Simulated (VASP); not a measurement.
# MoSe2 on 8 metals, part 2 of 3

Does the barrier of MoSe2 follow the work function of the metal under it?

VASP 6.6.1, plane waves and PAW; the level of theory is named at each step.

So far: The structure; Levels of the free sheet, PBE; Relax the metal slab, PBE; Work function of the metal, PBE.

## Step 5: Relax the contact, PBE

The sheet is set on the slab and relaxes with the two upper layers.

Level: PBE with D3(BJ), no spin polarisation; plane waves and PAW (Pt, Mo_sv, Se).

System, named by how it was started: MoSe2 on Pt. The cell holds 25 atoms: 16 Pt, 3 Mo and 6 Se. Cell: a = 5.677 Å, b = 5.677 Å, c = 29.724 Å, α = 90.0°, β = 90.0°, γ = 120.0°. It derives from MoSe2. MoSe2 on 4 layers of Pt, the metal strained to the sheet. Vacuum lies along c.

The input, INCAR:

```
SYSTEM = Mo3Pt16Se6
PREC = Normal
ENCUT = 330
EDIFF = 1E-05
NELM = 120
ISMEAR = 1
SIGMA = 0.1
LREAL = Auto
ALGO = Fast
GGA = PE
IVDW = 12
NBANDS = 140
LASPH = .TRUE.
LORBIT = 11
LWAVE = .FALSE.
LCHARG = .FALSE.
KPAR = 4
IBRION = 2
NSW = 50
ISIF = 2
EDIFFG = -0.03
POTIM = 0.5
MAXMIX = 40
IDIPOL = 3
LDIPOL = .TRUE.
DIPOL = 0.5 0.5 0.474
```

The input, POSCAR:

```
Mo3Pt16Se6
1.0
    4.9164645600      2.8385221370      0.0000000000
   -4.9164645600      2.8385221370      0.0000000000
    0.0000000000      0.0000000000     29.7238162090
Pt Mo Se
16 3 6
Selective dynamics
Direct
    0.0000000000      0.0000000000      0.2691444440  F F F
    0.0000000000      0.5000000000      0.2691444440  F F F
    0.5000000000      0.0000000000      0.2691444440  F F F
    0.5000000000      0.5000000000      0.2691444440  F F F
    0.1666666670      0.3333333330      0.3438976220  F F F
    0.1666666670      0.8333333330      0.3438976220  F F F
    0.6666666670      0.3333333330      0.3438976220  F F F
    0.6666666670      0.8333333330      0.3438976220  F F F
    0.3333333330      0.1666666670      0.4173311360  T T T
    0.3333333330      0.6666666670      0.4173311360  T T T
    0.8333333330      0.1666666670      0.4173311360  T T T
    0.8333333330      0.6666666670      0.4173311360  T T T
    0.0000000000      0.0000000000      0.4926823050  T T T
    0.0000000000      0.5000000000      0.4926823050  T T T
    0.5000000000      0.0000000000      0.4926823050  T T T
    0.5000000000      0.5000000000      0.4926823050  T T T
    0.3333333330      0.3333333330      0.6400046920  T T T
    0.6666666670      0.0000000000      0.6400046920  T T T
    0.0000000000      0.6666666670      0.6400046920  T T T
    0.3333333330      0.0000000000      0.5835185550  T T T
    0.6666666670      0.6666666670      0.5835185550  T T T
    0.0000000000      0.3333333330      0.5835185550  T T T
    0.3333333330      0.0000000000      0.6964908280  T T T
    0.6666666670      0.6666666670      0.6964908280  T T T
    0.0000000000      0.3333333330      0.6964908280  T T T
```

The input, KPOINTS:

```
Automatic mesh
0
Gamma
6 6 1
0 0 0
```

The projector-augmented-wave data sets are Pt, Mo_sv and Se (PBE family, release 64).

On the command line:

```bash
> mpirun -np 4 vasp_std
```

Log:

```text
[banner, memory and clock lines left out]
running    4 mpi-ranks, on    1 nodes
[...]
LDA part: xc-table for (Slater+PW92), standard interpolation
 POSCAR, INCAR and KPOINTS ok, starting setup
[...]
entering main loop
       N       E                     dE             d eps       ncg     rms          rms(c)
DAV:   1     0.142235499369E+04    0.14224E+04   -0.92818E+04  2472   0.105E+03
DAV:   2    -0.560888750668E+02   -0.14784E+04   -0.14199E+04  2644   0.279E+02
DAV:   3    -0.156112083081E+03   -0.10002E+03   -0.93060E+02  2696   0.649E+01
DAV:   4    -0.161197920725E+03   -0.50858E+01   -0.49376E+01  3104   0.131E+01
[...]
RMM:  34    -0.152619520816E+03    0.11668E-03   -0.30066E-04  2280   0.239E-02    0.287E-02
RMM:  35    -0.152619427148E+03    0.93668E-04   -0.11513E-04  2076   0.153E-02    0.115E-02
RMM:  36    -0.152619432214E+03   -0.50665E-05   -0.18912E-05  1293   0.671E-03
   1 F= -.16656898E+03 E0= -.16656774E+03  d E =-.166569E+03
[... from here on, the cycles between the ionic steps are left out ...]
   2 F= -.16660637E+03 E0= -.16660536E+03  d E =-.373910E-01
   3 F= -.16662065E+03 E0= -.16661980E+03  d E =-.516679E-01
   5 F= -.16665787E+03 E0= -.16665755E+03  d E =-.372223E-01
   7 F= -.16669048E+03 E0= -.16669019E+03  d E =-.326089E-01
   9 F= -.16669343E+03 E0= -.16669304E+03  d E =-.355591E-01
  11 F= -.16670058E+03 E0= -.16669993E+03  d E =-.715377E-02
  13 F= -.16671801E+03 E0= -.16671636E+03  d E =-.174278E-01
  15 F= -.16673377E+03 E0= -.16673136E+03  d E =-.157605E-01
  17 F= -.16674874E+03 E0= -.16674594E+03  d E =-.149748E-01
  19 F= -.16675442E+03 E0= -.16675127E+03  d E =-.206552E-01
  21 F= -.16676616E+03 E0= -.16676340E+03  d E =-.117324E-01
  23 F= -.16676951E+03 E0= -.16676695E+03  d E =-.303088E-02
  25 F= -.16676995E+03 E0= -.16676749E+03  d E =-.346349E-02
  27 F= -.16677169E+03 E0= -.16676932E+03  d E =-.172336E-02
  29 F= -.16677303E+03 E0= -.16677090E+03  d E =-.965751E-03
  31 F= -.16677303E+03 E0= -.16677089E+03  d E =-.959410E-03
  32 F= -.16677341E+03 E0= -.16677135E+03  d E =-.386211E-03
 trial-energy change:   -0.000386  1 .order   -0.000346   -0.000544   -0.000148
 step:   1.4069(harm=  1.5911)  dis= 0.00227  next Energy=  -166.773428 (dE=-0.402E-03)
 reached required accuracy - stopping structural energy minimisation
```

Elapsed: 35 min, on 4 MPI ranks of AMD EPYC 7R43, shared host; peak memory 2.4 GiB.

OUTCAR, selected parts (step 5):

```text
 Edisp (eV)  -14.18987

 Edisp (eV)  -14.18931

  Total     -23.08174   -23.08174    -0.01842    -0.00000     0.00000     0.00000
  in kB     -44.57582   -44.57582    -0.03558    -0.00000     0.00000     0.00000
  external pressure =      -29.73 kB  Pullay stress =        0.00 kB

 POSITION                                       TOTAL-FORCE (eV/Angst)
 -----------------------------------------------------------------------------------
      0.00000      0.00000      8.00000        -0.000000      0.000000     -0.141393
     -2.45823      1.41926      8.00000         0.030368     -0.027942     -0.176861
      2.45823      1.41926      8.00000        -0.039383     -0.012328     -0.176861
      0.00000      2.83852      8.00000         0.009015      0.040271     -0.176861
     -0.81941      1.41926     10.22195        -0.073223     -0.046216      0.114652
     -3.27764      2.83852     10.22195        -0.003413      0.086521      0.114652
      1.63882      2.83852     10.22195        -0.000000      0.000000      0.146989
     -0.81941      4.25778     10.22195         0.076636     -0.040305      0.114652
      0.79548      1.44510     12.39994         0.013353     -0.000594      0.006111
     -1.63882      2.83852     12.39894        -0.000000      0.000000      0.007864
      3.26723      2.80488     12.39994        -0.006162      0.011861      0.006111
      0.85375      4.26559     12.39994        -0.007191     -0.011267      0.006111
     -0.00000      0.00000     14.58694        -0.000000      0.000000     -0.010933
      2.50988      4.22764     14.66348        -0.001826      0.004066      0.021714
[...]
-----------------------------------------------------------------------------------
    total drift:                                0.000001     -0.000020     -0.081653

  FREE ENERGIE OF THE ION-ELECTRON SYSTEM (eV)
  ---------------------------------------------------
  free  energy   TOTEN  =      -166.7734116697 eV

  energy  without entropy=     -166.7672334292  energy(sigma->0) =     -166.77135226

[... 2 parts as in an earlier step ...]

[... 2 further parts left out ...]
[key lines of the parts left out:]
E-fermi :   2.1991
```

This run gave:

| Property | Result |
| --- | --- |
| energy(sigma→0) of the program | -166.7714 eV |
| ionic steps | 32 |

## Step 6: Levels of the contact, PBE

The shift of the core potential in the sheet carries its free levels over.

Level: PBE with D3(BJ), no spin polarisation; plane waves and PAW (Pt, Mo_sv, Se).

The input, INCAR:

```
SYSTEM = Mo3Pt16Se6
PREC = Normal
ENCUT = 330
EDIFF = 1E-06
NELM = 120
ISMEAR = 1
SIGMA = 0.1
LREAL = .FALSE.
ALGO = Fast
GGA = PE
IVDW = 12
NBANDS = 140
LASPH = .TRUE.
LORBIT = 11
LWAVE = .FALSE.
LCHARG = .TRUE.
KPAR = 4
IDIPOL = 3
LDIPOL = .TRUE.
DIPOL = 0.5 0.5 0.471
LVHAR = .TRUE.
LVACPOTAV = .TRUE.
NEDOS = 1500
```

The input, POSCAR:

```
Mo3Pt16Se6
1.0
    4.9164645600      2.8385221370      0.0000000000
   -4.9164645600      2.8385221370      0.0000000000
    0.0000000000      0.0000000000     29.7238162090
Pt Mo Se
16 3 6
Selective dynamics
Direct
    0.0000000000      0.0000000000      0.2691444440  F F F
    0.0000000000      0.5000000000      0.2691444440  F F F
    0.5000000000      0.0000000000      0.2691444440  F F F
    0.5000000000      0.5000000000      0.2691444440  F F F
    0.1666666670      0.3333333330      0.3438976220  F F F
    0.1666666670      0.8333333330      0.3438976220  F F F
    0.6666666670      0.3333333330      0.3438976220  F F F
    0.6666666670      0.8333333330      0.3438976220  F F F
    0.3354505818      0.1736508746      0.4171719350  T T T
    0.3333333330      0.6666666670      0.4171383554  T T T
    0.8263491254      0.1617997082      0.4171719350  T T T
    0.8382002918      0.6645494182      0.4171719350  T T T
    0.0000000000      0.0000000000      0.4907491716  T T T
    0.9999425379      0.4894377834      0.4933241728  T T T
    0.4894952455      0.0000574621      0.4933241728  T T T
    0.5105622166      0.5105047545      0.4933241728  T T T
    0.3331477011      0.3330869776      0.6318670077  T T T
    0.6669130224      0.0000607235      0.6318670077  T T T
    0.9999392765      0.6668522989      0.6318670077  T T T
    0.3359919987      0.0000301143      0.5751093711  T T T
    0.6640381156      0.6640080013      0.5751093711  T T T
    0.9999698857      0.3359618844      0.5751093711  T T T
    0.3337253815      0.9999989824      0.6882868341  T T T
    0.6662736009      0.6662746185      0.6882868341  T T T
    0.0000010176      0.3337263991      0.6882868341  T T T
```

The input, KPOINTS:

```
Automatic mesh
0
Gamma
9 9 1
0 0 0
```

On the command line:

```bash
> mpirun -np 4 vasp_std
```

Log:

```text
[banner, memory and clock lines left out]
running    4 mpi-ranks, on    1 nodes
[...]
|                                                                             |
|               ----> ADVICE to this user running VASP <----                  |
|                                                                             |
|     You have a (more or less) 'large supercell' and for larger cells it     |
|     might be more efficient to use real-space projection operators.         |
|     Therefore, try LREAL= Auto in the INCAR file.                           |
|     Mind: For very accurate calculation, you might also keep the            |
|     reciprocal projection scheme (i.e. LREAL=.FALSE.).                      |
|                                                                             |

 LDA part: xc-table for (Slater+PW92), standard interpolation
 POSCAR, INCAR and KPOINTS ok, starting setup
[...]
entering main loop
       N       E                     dE             d eps       ncg     rms          rms(c)
DAV:   1     0.142361090295E+04    0.14236E+04   -0.93013E+04  4632   0.105E+03
DAV:   2    -0.556553491865E+02   -0.14793E+04   -0.14190E+04  4952   0.279E+02
DAV:   3    -0.156286678622E+03   -0.10063E+03   -0.94536E+02  5184   0.652E+01
DAV:   4    -0.160843336279E+03   -0.45567E+01   -0.44179E+01  5640   0.127E+01
[...]
RMM:  39    -0.152477151870E+03    0.15041E-05   -0.66183E-06  3682   0.315E-03    0.875E-03
RMM:  40    -0.152477156468E+03   -0.45979E-05   -0.19565E-06  3140   0.203E-03    0.660E-03
RMM:  41    -0.152477156150E+03    0.31799E-06   -0.22067E-06  3112   0.212E-03
 [... a notice as in an earlier step ...]

   1 F= -.16666647E+03 E0= -.16666406E+03  d E =-.722273E-02
```

It took 15 min on 4 MPI ranks; peak memory 3.1 GiB; 61 min of CPU time.

From OUTCAR (step 6):

```text
 Edisp (eV)  -14.18931

  Total     -22.59597   -22.59597    -0.46744    -0.00000     0.00000     0.00000
  in kB     -43.63770   -43.63770    -0.90273    -0.00000     0.00000     0.00000
  external pressure =      -29.39 kB  Pullay stress =        0.00 kB

 POSITION                                       TOTAL-FORCE (eV/Angst)
 -----------------------------------------------------------------------------------
      0.00000      0.00000      8.00000        -0.000000     -0.000000     -0.101849
     -2.45823      1.41926      8.00000         0.016320     -0.014274     -0.137693
      2.45823      1.41926      8.00000        -0.020522     -0.006996     -0.137693
      0.00000      2.83852      8.00000         0.004202      0.021271     -0.137693
     -0.81941      1.41926     10.22195        -0.079154     -0.042858      0.067886
     -3.27764      2.83852     10.22195         0.002461      0.089979      0.067886
      1.63882      2.83852     10.22195        -0.000000     -0.000000      0.088308
     -0.81941      4.25778     10.22195         0.076694     -0.047120      0.067886
      0.79548      1.44510     12.39994         0.011622      0.009629      0.039837
     -1.63882      2.83852     12.39894        -0.000000     -0.000000      0.058086
      3.26723      2.80488     12.39994        -0.014151      0.005251      0.039837
      0.85375      4.26559     12.39994         0.002528     -0.014880      0.039837
      0.00000      0.00000     14.58694        -0.000000     -0.000000      0.010140
      2.50988      4.22764     14.66348        -0.005111      0.020202      0.020054
[...]
-----------------------------------------------------------------------------------
    total drift:                                0.000001     -0.000027     -0.006535

  FREE ENERGIE OF THE ION-ELECTRON SYSTEM (eV)
  ---------------------------------------------------
  free  energy   TOTEN  =      -166.6664685074 eV

  energy  without entropy=     -166.6592457765  energy(sigma->0) =     -166.66406093

[... 1 part as in an earlier step ...]

[... 2 further parts left out ...]
[key lines of the parts left out:]
E-fermi :   2.2087
```

This run gave:

```
energy(sigma→0) of the program      : -166.6641 eV
work function, upper and lower side : 4.58, 5.62 eV
```

VASP warns that it found no field-free region by its own threshold; the planar potential, read 60 % of the way from the top atom to the cell's edge, stands at 4.58 eV above the Fermi level.

## Step 7: Free sheet on the mesh of the contact, PBE

The binding energy needs the sheet at the mesh and smearing of the contact.

Level: PBE with D3(BJ), no spin polarisation; plane waves and PAW (Mo_sv, Se).

System, named by how it was started: 2H-MoSe2 monolayer. The cell holds 9 atoms: 3 Mo and 6 Se. Cell: a = 5.677 Å, b = 5.677 Å, c = 22.000 Å, α = 90.0°, β = 90.0°, γ = 120.0°. It derives from MoSe2 (2H-MoSe2 monolayer). Vacuum lies along c.

The input, INCAR:

```
SYSTEM = MoSe2
PREC = Normal
ENCUT = 330
EDIFF = 1E-05
NELM = 120
ISMEAR = 1
SIGMA = 0.1
LREAL = .FALSE.
ALGO = Fast
GGA = PE
IVDW = 12
NBANDS = 48
LASPH = .TRUE.
LMAXMIX = 4
LORBIT = 11
LWAVE = .FALSE.
LCHARG = .FALSE.
KPAR = 4
IDIPOL = 3
LDIPOL = .TRUE.
DIPOL = 0.5 0.5 0.5
```

The input, POSCAR:

```
MoSe2
1.0
    4.9164645602      2.8385221373      0.0000000000
   -4.9164645601      2.8385221373      0.0000000000
    0.0000000000      0.0000000000     22.0000000000
Mo Se
3 6
Direct
    0.3333333333      0.3333333334      0.5000000000
    0.6666666667      0.0000000000      0.5000000000
    0.0000000000      0.6666666667      0.5000000000
    0.3333333333      0.0000000000      0.4236825665
    0.6666666667      0.6666666666      0.4236825665
    0.0000000000      0.3333333333      0.4236825665
    0.3333333333      0.0000000000      0.5763174335
    0.6666666667      0.6666666666      0.5763174335
    0.0000000000      0.3333333333      0.5763174335
```

The input, KPOINTS:

```
Automatic mesh
0
Gamma
6 6 1
0 0 0
```

Potentials, in the order of the species: Mo_sv and Se (PBE family, release 64).

On the command line:

```bash
> mpirun -np 4 vasp_std
```

Log:

```text
[banner, memory and clock lines left out]
running    4 mpi-ranks, on    1 nodes
[...]
LDA part: xc-table for (Slater+PW92), standard interpolation
 POSCAR, INCAR and KPOINTS ok, starting setup
[...]
entering main loop
       N       E                     dE             d eps       ncg     rms          rms(c)
DAV:   1     0.507343155771E+03    0.50734E+03   -0.32309E+04   896   0.902E+02
DAV:   2    -0.153123004375E+02   -0.52266E+03   -0.51126E+03   912   0.245E+02
DAV:   3    -0.614881285911E+02   -0.46176E+02   -0.45640E+02   816   0.693E+01
DAV:   4    -0.628926093494E+02   -0.14045E+01   -0.13873E+01   872   0.111E+01
[...]
RMM:  18    -0.599088106035E+02   -0.75301E-04   -0.54969E-06   528   0.810E-03    0.137E-03
RMM:  19    -0.599088330248E+02   -0.22421E-04   -0.27045E-06   461   0.532E-03    0.158E-03
RMM:  20    -0.599088366825E+02   -0.36577E-05   -0.10469E-06   322   0.354E-03
   1 F= -.63043513E+02 E0= -.63043662E+02  d E =0.446248E-03
```

Run time: 40 s. Hardware: 4 MPI ranks; peak memory 1.2 GiB.

(Continued in part 3 of 3.)

[Lines on the potential files, build, host, timing and source positions are cut from VASP's logs without a mark.]

[Logs are printed without paths, hosts, clocks, repeated set-up lines and the standing remarks that a program may print on its own settings, such as how far it seeks lower states.]

[Hosts, paths, dates, database ids (printed as entryN), source tags and the programs' standing remarks are cut or masked in the printed files.]

[In band tables of VASP the shares of atoms and orbitals are scaled to a sum of 1 inside the atoms' spheres.]
